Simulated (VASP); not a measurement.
**Band-edge properties of TiSi**

The runs below take TiSi at its given cell and follow the band edges through several levels. The cell is generated by rule, not measured, and may not be a known phase.

Calculated with VASP 6.6.1; PBEsol; plane waves and PAW (Ti_sv, Si), in the first sound run; inputs show where later runs differ.

The structure was built from a prototype and need not be the compound's stable phase.

## (1) Starting point

It takes space group Fm-3m (No. 225, cubic). Conventional cell: a = 5.410 Å, b = 5.410 Å, c = 5.410 Å, α = 90.00°, β = 90.00°, γ = 90.00°. Nearest to Ti lie 6 Si at 2.71 Å. Nearest to Si lie 6 Ti at 2.71 Å. Farther neighbours are not listed.

Coordinates:

```
Ti Si
1.0
     0.00000    2.70500    2.70500
     2.70500    0.00000    2.70500
     2.70500    2.70500    0.00000
Ti Si
1 1
Direct
  0.00000 0.00000 0.00000
  0.50000 0.50000 0.50000
```

## (2) Relaxation of the atoms

The cell is kept as given; the atoms are relaxed first, so that no residual force shifts the band edges.

Contents of INCAR:

```
SYSTEM = TiSi
PREC = Accurate
ENCUT = 400
EDIFF = 1E-06
NELM = 100
ISMEAR = 0
SIGMA = 0.02
LREAL = .FALSE.
ALGO = Normal
GGA = PS
NBANDS = 14
LASPH = .TRUE.
LORBIT = 11
LWAVE = .FALSE.
LCHARG = .FALSE.
KPAR = 4
IBRION = 2
NSW = 40
ISIF = 2
EDIFFG = -0.005
```

Contents of POSCAR:

```
TiSi
1.0
    0.0000000000      2.7050000000      2.7050000000
    2.7050000000      0.0000000000      2.7050000000
    2.7050000000      2.7050000000      0.0000000000
Ti Si
1 1
Direct
    0.0000000000      0.0000000000      0.0000000000
    0.5000000000      0.5000000000      0.5000000000
```

Contents of KPOINTS:

```
Automatic mesh
0
Gamma
10 10 10
0 0 0
```

The projector-augmented-wave data sets are Ti_sv and Si (PBE family, release 64).

Run with:

```console
$ mpirun -np 4 vasp_std
```

The program printed:

```text
[banner, memory and clock lines left out]
running    4 mpi-ranks, on    1 nodes
 distrk:  each k-point on    1 cores,    4 groups
 distr:  one band on    1 cores,    1 groups

 POSCAR found type information on POSCAR TiSi
 POSCAR found :  2 types and       2 ions
|                                                                             |
|               ----> ADVICE to this user running VASP <----                  |
|                                                                             |
|     You enforced a specific xc type in the INCAR file but a different       |
|     [... a line on the potential file left out ...]
|     I HOPE YOU KNOW WHAT YOU ARE DOING!                                     |
|                                                                             |

 LDA part: xc-table for (Slater+PW92), standard interpolation
 POSCAR, INCAR and KPOINTS ok, starting setup
 FFT: planning ... GRIDC
 FFT: planning ... GRID_SOFT
 FFT: planning ... GRID
 WAVECAR not read
 entering main loop
       N       E                     dE             d eps       ncg     rms          rms(c)
DAV:   1     0.917680629857E+02    0.91768E+02   -0.67931E+03  1316   0.973E+02
DAV:   2    -0.119686712931E+02   -0.10374E+03   -0.99429E+02  1430   0.274E+02
DAV:   3    -0.174795178851E+02   -0.55108E+01   -0.54044E+01  2032   0.634E+01
DAV:   4    -0.176435753209E+02   -0.16406E+00   -0.16397E+00  1514   0.102E+01
DAV:   5    -0.176496089948E+02   -0.60337E-02   -0.60335E-02  1964   0.176E+00    0.110E+01
DAV:   6    -0.151104241496E+02    0.25392E+01   -0.11979E+01  1776   0.414E+01    0.636E+00
DAV:   7    -0.146418766938E+02    0.46855E+00   -0.37440E+00  1458   0.211E+01    0.269E+00
DAV:   8    -0.146267122885E+02    0.15164E-01   -0.42887E-01  1474   0.832E+00    0.173E+00
DAV:   9    -0.145731358845E+02    0.53576E-01   -0.87406E-02  1556   0.402E+00    0.430E-01
DAV:  10    -0.145728024431E+02    0.33344E-03   -0.50068E-03  1630   0.592E-01    0.358E-01
DAV:  11    -0.145724516211E+02    0.35082E-03   -0.20093E-03  1502   0.475E-01    0.257E-01
DAV:  12    -0.145723091008E+02    0.14252E-03   -0.28982E-04  1442   0.120E-01    0.239E-02
DAV:  13    -0.145723077906E+02    0.13102E-05   -0.88076E-06  1706   0.317E-02    0.157E-02
DAV:  14    -0.145723077097E+02    0.80909E-07   -0.39754E-07   898   0.662E-03
   1 F= -.14572308E+02 E0= -.14572240E+02  d E =-.145723E+02
 curvature:   0.00 expect dE= 0.000E+00 dE for cont linesearch  0.000E+00
 trial: gam= 0.00000 g(F)=  0.158E-60 g(S)=  0.000E+00 ort = 0.000E+00 (trialstep = 0.100E+01)
 search vector abs. value=  0.100E-09
 reached required accuracy - stopping structural energy minimisation
```

Run time: 4 s. Hardware: 4 MPI ranks of Intel Xeon 6975P-C (Granite Rapids), shared host; peak memory 0.59 GiB; 14 s of CPU time.

The logs omit lines about the potential files and the build; timing stands in the text.

OUTCAR, selected parts (step 2):

```text
ion  position               nearest neighbor table
   1  0.000  0.000  0.000-   2 2.71   2 2.71   2 2.71   2 2.71   2 2.71   2 2.71
   2  0.500  0.500  0.500-   1 2.71   1 2.71   1 2.71   1 2.71   1 2.71   1 2.71

  LATTYP: Found a face centered cubic cell.
 ALAT       =     5.4100000000

 Subroutine GETGRP returns: Found 48 space group operations
 (whereof 48 operations were pure point group operations)

The static configuration has the point symmetry O_h .

 Found     47 irreducible k-points:

   k-points           NKPTS =     47   k-points in BZ     NKDIM =     47   number of bands    NBANDS=     14

   dimension x,y,z NGX =    28 NGY =   28 NGZ =   28
   dimension x,y,z NGXF=    56 NGYF=   56 NGZF=   56

   ENCUT  =  400.0 eV  29.40 Ry    5.42 a.u.   6.24  6.24  6.24*2*pi/ulx,y,z

   NELECT =      16.0000    total number of electrons

 k-points in reciprocal lattice and weights: Automatic mesh
   0.00000000  0.00000000  0.00000000       0.001
   0.10000000  0.00000000  0.00000000       0.008
   0.20000000  0.00000000  0.00000000       0.008
   0.30000000  0.00000000  0.00000000       0.008
   0.40000000  0.00000000  0.00000000       0.008
   0.50000000  0.00000000  0.00000000       0.004
   0.10000000  0.10000000  0.00000000       0.006
   0.20000000  0.10000000  0.00000000       0.024
   0.30000000  0.10000000  0.00000000       0.024
[...]
-0.30000000  0.40000000  0.20000000       0.024
  -0.30000000  0.50000000  0.20000000       0.012

 average (electrostatic) potential at core
       1 -74.8166       2 -82.1845

 E-fermi :   6.3114

 k-point     1 :       0.0000    0.0000    0.0000
  band No.  band energies     occupation
      1     -50.7551      2.00000
      2     -27.0817      2.00000
      3     -27.0817      2.00000
      4     -27.0817      2.00000
      5      -3.0178      2.00000
      6       6.3899      0.00000
      7       6.3899      0.00000
      8       6.3899      0.00000
      9       6.6159      0.00000
     10       6.6159      0.00000
    ...

 k-point     2 :       0.1000    0.0000    0.0000
  band No.  band energies     occupation
    ...
      4     -27.0823      2.00000
      5      -2.8727      2.00000
      6       6.0901      2.00000
      7       6.2582      1.99983
      8       6.2583      1.99983
      9       6.5454      0.00000
     10       6.5454      0.00000
     11       8.6238      0.00000
     12       9.3662      0.00000
     13       9.3662      0.00000
    ...

 k-point     3 :       0.2000    0.0000    0.0000
  band No.  band energies     occupation
    ...
      4     -27.0838      2.00000
      5      -2.4479      2.00000
      6       5.1564      2.00000
      7       5.7372      2.00000
      8       5.7372      2.00000
      9       6.7787      0.00000
     10       6.7787      0.00000
     11       8.1765      0.00000
     12      10.1710      0.00000
     13      10.1710      0.00000
    ...

  Total       -4.3127165     -4.3127165     -4.3127165      0.0000000     -0.0000000      0.0000000
  in kB     -174.5539526   -174.5539526   -174.5539526      0.0000000     -0.0000000      0.0000000
  external PRESSURE =    -174.5539526 kB  Pullay stress =       0.0000000 kB

  energy-cutoff  :      400.00
  volume of cell :       39.59
      direct lattice vectors                 reciprocal lattice vectors
     0.000000000  2.705000000  2.705000000    -0.184842884  0.184842884  0.184842884
     2.705000000  0.000000000  2.705000000     0.184842884 -0.184842884  0.184842884
     2.705000000  2.705000000  0.000000000     0.184842884  0.184842884 -0.184842884

 POSITION                                       TOTAL-FORCE (eV/Angst)
 -----------------------------------------------------------------------------------
      0.00000      0.00000      0.00000         0.000000     -0.000000      0.000000
      2.70500      2.70500      2.70500        -0.000000      0.000000     -0.000000
 -----------------------------------------------------------------------------------
    total drift:                               -0.000000      0.000000      0.000000

  FREE ENERGIE OF THE ION-ELECTRON SYSTEM (eV)
  ---------------------------------------------------
  free  energy   TOTEN  =       -14.5723077097 eV

  energy  without entropy=      -14.5721718868  energy(sigma->0) =      -14.57223980

 reached required accuracy - stopping structural energy minimisation

 total charge
# of ion       s       p       d       tot
------------------------------------------
    1        2.147   6.077   1.869  10.094
    2        0.792   0.858   0.000   1.650
--------------------------------------------------
tot          2.939   6.935   1.869  11.744

[... 3 further parts left out ...]
```

CONTCAR:

```
TiSi
   1.00000000000000
     0.0000000000000000    2.7050000000000001    2.7050000000000001
     2.7050000000000001    0.0000000000000000    2.7050000000000001
     2.7050000000000001    2.7050000000000001    0.0000000000000000
  Ti              Si
     1     1
Direct
     0.0000000000000000    0.0000000000000000    0.0000000000000000
     0.5000000000000000    0.5000000000000000    0.5000000000000000
```

The PAW data sets were made with PBE, which is usual practice but a small mismatch for other functionals. The run keeps the 48 symmetry operations of its start, so it cannot find a distortion of lower symmetry.

The forces vanish from the start, and no atom moves.

This step gave:

- SCF cycles: 14
- electrons: 16
- bands: 14
- irreducible k-points: 47
- symmetry operations: 48
- free energy (TOTEN): -14.57 eV
- energy at zero smearing: -14.57 eV
- Fermi energy: 6.311 eV
- pressure: -17.46 GPa
- metallic: yes

## (3) Bands on a dense mesh

A dense even mesh and a path are solved together, since either alone can miss a band edge.

Changes to INCAR since step 2:

```diff
@@ -10,3 +10,3 @@
 GGA = PS
-NBANDS = 14
+NBANDS = 20
 LASPH = .TRUE.
@@ -16,5 +16,2 @@
 KPAR = 4
-IBRION = 2
-NSW = 40
 ISIF = 2
-EDIFFG = -0.005
```

POSCAR is that of step 2.

Contents of KPOINTS:

```
Automatic mesh
0
Gamma
12 12 12
0 0 0
```

Contents of KPOINTS_OPT:

```
Line mode
24
Line-mode
Reciprocal
  0.00000000   0.00000000   0.00000000 GAMMA
  0.50000000   0.00000000   0.50000000 X

  0.50000000   0.00000000   0.50000000 X
  0.50000000   0.25000000   0.75000000 W

  0.50000000   0.25000000   0.75000000 W
  0.37500000   0.37500000   0.75000000 K

  0.37500000   0.37500000   0.75000000 K
  0.00000000   0.00000000   0.00000000 GAMMA

  0.00000000   0.00000000   0.00000000 GAMMA
  0.50000000   0.50000000   0.50000000 L

  0.50000000   0.50000000   0.50000000 L
  0.62500000   0.25000000   0.62500000 U

  0.62500000   0.25000000   0.62500000 U
  0.50000000   0.25000000   0.75000000 W

  0.50000000   0.25000000   0.75000000 W
  0.50000000   0.50000000   0.50000000 L

  0.50000000   0.50000000   0.50000000 L
  0.37500000   0.37500000   0.75000000 K

  0.62500000   0.25000000   0.62500000 U
  0.50000000   0.00000000   0.50000000 X
```

Run with:

```console
$ mpirun -np 4 vasp_std
```

The program printed:

```text
[banner, memory and clock lines left out]
running    4 mpi-ranks, on    1 nodes
 distrk:  each k-point on    1 cores,    4 groups
 distr:  one band on    1 cores,    1 groups

 POSCAR found type information on POSCAR TiSi
 POSCAR found :  2 types and       2 ions
 [... a notice as in an earlier step ...]

 LDA part: xc-table for (Slater+PW92), standard interpolation
 POSCAR, INCAR and KPOINTS ok, starting setup
 FFT: planning ... GRIDC
 FFT: planning ... GRID_SOFT
 FFT: planning ... GRID
 WAVECAR not read
 entering main loop
       N       E                     dE             d eps       ncg     rms          rms(c)
DAV:   1     0.104615577123E+03    0.10462E+03   -0.59803E+03  2880   0.678E+02
DAV:   2    -0.114004471731E+02   -0.11602E+03   -0.10954E+03  2932   0.218E+02
DAV:   3    -0.174462793047E+02   -0.60458E+01   -0.59374E+01  3712   0.510E+01
DAV:   4    -0.176414603838E+02   -0.19518E+00   -0.19453E+00  3432   0.821E+00
DAV:   5    -0.176479344491E+02   -0.64741E-02   -0.64735E-02  3476   0.146E+00    0.110E+01
DAV:   6    -0.151473206344E+02    0.25006E+01   -0.39357E+00  3252   0.289E+01    0.604E+00
DAV:   7    -0.146341885022E+02    0.51313E+00   -0.10799E+00  3164   0.140E+01    0.251E+00
DAV:   8    -0.146421973393E+02   -0.80088E-02   -0.13738E-01  3396   0.560E+00    0.192E+00
DAV:   9    -0.145725151595E+02    0.69682E-01   -0.56047E-02  3244   0.361E+00    0.261E-01
DAV:  10    -0.145730761519E+02   -0.56099E-03   -0.47327E-03  3236   0.435E-01    0.325E-01
DAV:  11    -0.145732091222E+02   -0.13297E-03   -0.10506E-04  3544   0.661E-02    0.501E-01
DAV:  12    -0.145729939220E+02    0.21520E-03   -0.29564E-04  3352   0.130E-01    0.245E-02
DAV:  13    -0.145729963686E+02   -0.24466E-05   -0.19360E-05  3332   0.285E-02    0.383E-02
DAV:  14    -0.145729956359E+02    0.73272E-06   -0.66515E-07  2428   0.621E-03
   1 F= -.14572996E+02 E0= -.14572910E+02  d E =-.172235E-03
 Start KPOINTS_OPT (optional k-point list driver)
k-point batch [1-72\240]
       N       E                     dE             ncg
DAV:   1    -0.845631036897E+04   -0.41538E+05     2920
DAV:   2    -0.166826574205E+05   -0.82263E+04     2936
DAV:   3    -0.171004691205E+05   -0.41781E+03     3724
DAV:   4    -0.171120588708E+05   -0.11590E+02     3548
DAV:   5    -0.171123815354E+05   -0.32266E+00     3452
DAV:   6    -0.171123917421E+05   -0.10207E-01     3572
DAV:   7    -0.171123921220E+05   -0.37983E-03     3592
DAV:   8    -0.171123921370E+05   -0.15038E-04     3032
DAV:   9    -0.171123921376E+05   -0.58160E-06     2124
[...]
k-point batch [217-240\240]
       N       E                     dE             ncg
DAV:   1     0.210299688131E+05   -0.16085E+05      976
DAV:   2     0.183306468206E+05   -0.26993E+04      972
DAV:   3     0.181911993359E+05   -0.13945E+03     1304
DAV:   4     0.181878448638E+05   -0.33545E+01     1220
DAV:   5     0.181877578756E+05   -0.86988E-01     1184
DAV:   6     0.181877551602E+05   -0.27155E-02     1200
DAV:   7     0.181877550619E+05   -0.98264E-04     1196
DAV:   8     0.181877550580E+05   -0.39163E-05     1096
DAV:   9     0.181877550578E+05   -0.15258E-06      756
```

Wall time 15 s (4 MPI ranks); peak memory 0.72 GiB; 59 s of CPU time.

Parts of OUTCAR (step 3):

```text
The static configuration has the point symmetry O_h .

 Found     72 irreducible k-points:

   k-points           NKPTS =     72   k-points in BZ     NKDIM =     72   number of bands    NBANDS=     20

   NELECT =      16.0000    total number of electrons

 E-fermi :   6.3272

 k-point     1 :       0.0000    0.0000    0.0000
  band No.  band energies     occupation
      1     -50.7600      2.00000
      2     -27.0862      2.00000
      3     -27.0862      2.00000
      4     -27.0862      2.00000
      5      -3.0169      2.00000
      6       6.3872      0.00002
      7       6.3872      0.00002
      8       6.3872      0.00002
      9       6.6130      0.00000
     10       6.6130      0.00000
    ...

 k-point     2 :       0.0833    0.0000    0.0000
  band No.  band energies     occupation
    ...
      4     -27.0866      2.00000
      5      -2.9159      2.00000
      6       6.1818      2.00000
      7       6.3203      1.37288
      8       6.3203      1.37275
      9       6.5302      0.00000
     10       6.5302      0.00000
     11       8.7148      0.00000
     12       9.2590      0.00000
     13       9.2590      0.00000
    ...

  Total       -4.3378510     -4.3378510     -4.3378510     -0.0000000      0.0000000     -0.0000000
  in kB     -175.5712548   -175.5712548   -175.5712548     -0.0000000      0.0000000     -0.0000000
  external PRESSURE =    -175.5712548 kB  Pullay stress =       0.0000000 kB

 POSITION                                       TOTAL-FORCE (eV/Angst)
 -----------------------------------------------------------------------------------
      0.00000      0.00000      0.00000         0.000000      0.000000      0.000000
      2.70500      2.70500      2.70500        -0.000000      0.000000     -0.000000
 -----------------------------------------------------------------------------------
    total drift:                               -0.000000      0.000000      0.000000

  FREE ENERGIE OF THE ION-ELECTRON SYSTEM (eV)
  ---------------------------------------------------
  free  energy   TOTEN  =       -14.5729956359 eV

  energy  without entropy=      -14.5728234013  energy(sigma->0) =      -14.57290952

 total charge
# of ion       s       p       d       tot
------------------------------------------
    1        2.147   6.078   1.868  10.093
    2        0.792   0.858   0.000   1.650
--------------------------------------------------
tot          2.939   6.936   1.868  11.743

[... 6 parts as in an earlier step ...]

[... 6 further parts left out ...]
```

This step gave:

- bands: 20
- irreducible k-points: 72
- Fermi energy: 6.327 eV
- pressure: -17.56 GPa

The electronic bands at the labelled points (eV, zero at the Fermi level; # counts the bands kept):

```
          point     #1     #2     #3     #4     #5    #6    #7    #8
              Γ  -9.34   0.06   0.06   0.06   0.28  0.28  2.65  2.65
0.48 of the way  -8.33  -1.93  -0.57  -0.15  -0.15  0.52  2.63  2.63
              X  -6.83  -3.14  -1.18   0.16   0.16  0.81  1.57  1.57
0.48 of the way  -6.69  -3.00  -1.76  -1.05   0.78  1.40  1.57  1.59
              W  -6.51  -2.54  -2.54  -1.84   1.46  1.46  1.57  1.57
0.48 of the way  -6.56  -2.76  -2.57  -1.40   0.95  1.42  1.74  1.92
              K  -6.60  -2.85  -2.68  -0.93   0.55  1.39  1.82  2.15
0.48 of the way  -7.98  -2.23  -1.46  -1.14   0.61  1.04  2.15  2.69
              Γ  -9.34   0.06   0.06   0.06   0.28  0.28  2.65  2.65
0.52 of the way  -8.39  -1.95  -0.90  -0.90   0.66  0.66  1.73  4.37
              L  -6.82  -4.41  -1.48  -1.48   1.28  1.28  1.82  4.85
0.52 of the way  -6.70  -3.89  -1.97  -1.30   1.12  1.28  1.66  3.35
              U  -6.60  -2.85  -2.68  -0.93   0.55  1.39  1.82  2.15
0.52 of the way  -6.56  -2.76  -2.57  -1.40   0.95  1.42  1.74  1.92
              W  -6.51  -2.54  -2.54  -1.84   1.46  1.46  1.57  1.57
0.48 of the way  -6.67  -3.72  -2.05  -1.35   1.18  1.23  1.61  3.31
              L  -6.82  -4.41  -1.48  -1.48   1.28  1.28  1.82  4.85
0.48 of the way  -6.72  -3.97  -1.90  -1.33   1.15  1.27  1.67  3.53
              K  -6.60  -2.85  -2.68  -0.93   0.55  1.39  1.82  2.15
      jump to U  -6.60  -2.85  -2.68  -0.93   0.55  1.39  1.82  2.15
0.48 of the way  -6.74  -3.06  -1.71  -0.41   0.19  1.52  1.61  1.64
              X  -6.83  -3.14  -1.18   0.16   0.16  0.81  1.57  1.57
```

Of the projections kept (Ti, Si), the largest for each band there; the rest of the weight can lie on other orbitals:

```
point       #1       #2       #3       #4       #5       #6       #7       #8
    Γ  Si 0.79  Ti 1.00  Ti 1.00  Ti 1.00  Ti 1.00  Ti 1.00  Si 0.91  Si 0.91
    X  Si 0.77  Si 0.67  Ti 1.00  Si 0.78  Si 0.78  Ti 1.00  Ti 1.00  Ti 1.00
    W  Si 0.80  Ti 0.54  Ti 0.54  Ti 0.62  Ti 0.91  Ti 0.91  Ti 1.00  Ti 0.99
    K  Si 0.81  Si 0.56  Ti 0.61  Ti 0.70  Ti 0.91  Ti 1.00  Ti 0.97  Ti 0.96
    Γ  Si 0.79  Ti 1.00  Ti 1.00  Ti 1.00  Ti 1.00  Ti 1.00  Si 0.91  Si 0.91
    L  Si 0.89  Ti 0.56  Ti 0.76  Ti 0.76  Ti 1.00  Ti 1.00  Ti 0.97  Si 0.74
```

At -17.6 GPa the cell is away from the equilibrium volume of this level: left free, it would shrink.

[end of part 1 of 3]

[Lines on the potential files, build, host, timing and source positions are cut from VASP's logs without a mark.]

[Logs are printed without paths, hosts, clocks, repeated set-up lines and the standing remarks that a program may print on its own settings, such as how far it seeks lower states.]

[Hosts, paths, dates, database ids (printed as entryN), source tags and the programs' standing remarks are cut or masked in the printed files.]

[In band tables of VASP the shares of atoms and orbitals are scaled to a sum of 1 inside the atoms' spheres.]
